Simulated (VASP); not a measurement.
Level of theory: PBE GGA, VASP's PBE PAW potentials (set 64) (plane waves; VASP).

VASP input:

### INCAR
```
SYSTEM = ZnF2
LASPH = T   ! aspherical one-centre terms
EDIFF = 1E-7
ALGO = Normal   ! blocked Davidson
LMAXMIX = 4
LREAL = F
PREC = Accurate
LORBIT = 11   ! lm-projected
LCHARG = F
ENCUT = 520   ! plane-wave cut-off (eV)
NELM = 100   ! most electronic steps
LWAVE = F
ICHARG = 11   ! fixed density
GGA = PE   ! PBE
SIGMA = 0.05   ! width (eV)
ISMEAR = 0   ! Gaussian
```

File POSCAR:
```
ZnF2
1
    4.8012804496    -0.0000000000     0.0000000000
   -0.0000000000     4.8012804496     0.0000000000
    0.0000000000     0.0000000000     3.1872340784
Zn F
2 4
Direct
  0.0000000000   0.0000000000   0.0000000000
  0.5000000000   0.5000000000   0.5000000000
  0.3041650265   0.3041650265   0.0000000000
  0.8041650265   0.1958349735   0.5000000000
  0.1958349735   0.8041650265   0.5000000000
  0.6958349735   0.6958349735   0.0000000000
```

**KPOINTS**
```
k-points along high-symmetry lines
10
Line-mode
Reciprocal
  0.000000   0.000000   0.000000 ! GAMMA
  0.000000   0.500000   0.000000 ! X

  0.000000   0.500000   0.000000 ! X
  0.500000   0.500000   0.000000 ! M

  0.500000   0.500000   0.000000 ! M
  0.000000   0.000000   0.000000 ! GAMMA

  0.000000   0.000000   0.000000 ! GAMMA
  0.000000   0.000000   0.500000 ! Z

  0.000000   0.000000   0.500000 ! Z
  0.000000   0.500000   0.500000 ! R

  0.000000   0.500000   0.500000 ! R
  0.500000   0.500000   0.500000 ! A

  0.500000   0.500000   0.500000 ! A
  0.000000   0.000000   0.500000 ! Z

  0.000000   0.500000   0.000000 ! X
  0.000000   0.500000   0.500000 ! R

  0.500000   0.500000   0.000000 ! M
  0.500000   0.500000   0.500000 ! A
```

POTCAR, in this order: Zn F (PBE.64 set). Program: vasp_std. Read from the step before: CHGCAR.

What VASP printed:

**OSZICAR**
```
       N       E                     dE             d eps       ncg     rms          rms(c)
DAV:   1     0.588388703805E+03    0.58839E+03   -0.27734E+04  5611   0.227E+03
DAV:   2     0.422967907112E+02   -0.54609E+03   -0.52523E+03  6330   0.540E+02
DAV:   3    -0.217156595334E+02   -0.64012E+02   -0.63440E+02  6560   0.188E+02
DAV:   4    -0.231133941522E+02   -0.13977E+01   -0.13965E+01  6182   0.311E+01
DAV:   5    -0.231266029585E+02   -0.13209E-01   -0.13207E-01  6553   0.275E+00
DAV:   6    -0.231268172909E+02   -0.21433E-03   -0.21433E-03  6294   0.313E-01
DAV:   7    -0.231268222148E+02   -0.49238E-05   -0.49237E-05  6554   0.407E-02
DAV:   8    -0.231268223533E+02   -0.13857E-06   -0.13858E-06  5927   0.611E-03
DAV:   9    -0.231268223577E+02   -0.43874E-08   -0.43905E-08  4631   0.984E-04
   1 F= -.23126822E+02 E0= -.23126822E+02  d E =-.298507E-12
```

### OUTCAR
```
 val. band max:       -1.7475865704   @ k =   0.0000   0.0000   0.0000

 cond. band min:       1.6868196671   @ k =   0.0000   0.0000   0.0000



 k-point     1 :       0.0000    0.0000    0.0000
  band No.  band energies     occupation
      1     -23.1148      2.00000
      2     -22.4408      2.00000
      3     -22.4408      2.00000
      4     -22.4157      2.00000
      5      -7.4252      2.00000
      6      -6.6727      2.00000
      7      -5.9845      2.00000
      8      -5.9845      2.00000
      9      -5.8343      2.00000
     10      -4.7009      2.00000
     11      -4.6809      2.00000
     12      -4.6809      2.00000
     13      -4.6402      2.00000
     14      -4.5964      2.00000
     15      -4.5964      2.00000
     16      -4.5605      2.00000
     17      -4.5342      2.00000
     18      -4.1887      2.00000
     19      -3.4763      2.00000
     20      -3.2130      2.00000
     21      -2.9588      2.00000
     22      -2.9588      2.00000
     23      -2.6213      2.00000
     24      -1.9922      2.00000
     25      -1.9922      2.00000
     26      -1.7476      2.00000
     27       1.6868      0.00000
     28       7.2475      0.00000
     29       7.9033      0.00000
     30       7.9033      0.00000
     31      11.6557      0.00000

 k-point     2 :       0.0000    0.0556    0.0000
  band No.  band energies     occupation
      1     -23.1106      2.00000
      2     -22.4581      2.00000
      3     -22.4400      2.00000
      4     -22.4041      2.00000
      5      -7.4111      2.00000
      6      -6.6676      2.00000
      7      -5.9839      2.00000
      8      -5.9834      2.00000
      9      -5.8266      2.00000
     10      -4.7947      2.00000
     11      -4.7736      2.00000
     12      -4.6634      2.00000
     13      -4.6586      2.00000
     14      -4.6026      2.00000
     15      -4.5844      2.00000
     16      -4.4903      2.00000
     17      -4.4638      2.00000
     18      -4.1674      2.00000
...
```

The density is held fixed in this step, so its total energy and stress have no physical meaning.

The compound is ZnF2 in the rutile structure. It was relaxed first, which changed the volume by +6 %.
